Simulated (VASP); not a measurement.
VASP runs on LaAl2BRu2 (space group P4/mmm) share one base input (LDA (Ceperley-Alder, Perdew-Zunger), plane waves, VASP's LDA PAW potentials (set 64)) and change the settings named in each case.

POSCAR:
```
LaAl2BRu2
1
    4.2105000000     0.0000000000     0.0000000000
    0.0000000000     4.2105000000     0.0000000000
    0.0000000000     0.0000000000     5.6613000000
La B Al Ru
1 1 2 2
Direct
  0.0000000000   0.0000000000   0.5000000000
  0.0000000000   0.0000000000   0.0000000000
  0.5000000000   0.5000000000   0.2537000000
  0.5000000000   0.5000000000   0.7463000000
  0.0000000000   0.5000000000   0.0000000000
  0.5000000000   0.0000000000   0.0000000000
```

File KPOINTS:
```
Automatic mesh
0
Gamma
4 4 3
0 0 0
```

INCAR:
```
SYSTEM = LaAl2BRu2
PREC = Accurate
ENCUT = 400
EDIFF = 1E-6
NELM = 100
ALGO = Normal
LREAL = .FALSE.
LASPH = .TRUE.
ISMEAR = -1
SIGMA = 0.1
LMAXMIX = 6
LWAVE = .FALSE.
LCHARG = .FALSE.
ISIF = 2
```

POTCAR, in this order: La B Al Ru_pv (LDA.64 set). Program: vasp_std.

| change | E(σ→0) (eV/atom) | pressure (GPa) | largest force (eV/Å) | −TS (eV) |
|---|---|---|---|---|
| base run | -7.7394 | -5.74 | 0.118 | -0.0731 |
| GGA = PS, POTCAR La B Al Ru_pv (PBE.64 set) | -7.4268 | -2.75 | 0.009 | -0.0731 |
| GGA_COMPAT = .FALSE., LNONCOLLINEAR = .TRUE., LSORBIT = .TRUE., MAGMOM = 0.0 0.0 0.0 0.0 0.0 0.0 0.0 0.0 0.0 0.0 0.0 0.0 0.0 0.0 0.0 0.0 0.0 0.0, program vasp_ncl | -7.8350 | -5.75 | 0.106 | -0.0738 |
| KPOINTS 5×5×3 Γ-centred mesh | -7.7395 | -5.77 | 0.197 | -0.0829 |
 Energies of different potentials or functionals have different zeros.  At 400 eV the pressure can carry a Pulay error. The forces are not converged with the 4×4×3 mesh: the 5×5×3 mesh alone moves the largest one from 0.118 to 0.197 eV/Å, so the effects of the functional and of spin-orbit coupling on the forces hold for the 4×4×3 mesh only, and may differ in size on a denser one.

Left out are runs that ran out of time, are held back, or changed the cell or the kind of run, fixed moments of cells without a moment, rows past the twelfth, gaps on odd meshes, pressures of charged cells and columns that move by less than the noise.

The structure comes from a measured LaAl2BRu2 entry of the Crystallography Open Database, whose conditions weren't checked. The cell was not relaxed at this level, forces remain on its atoms.
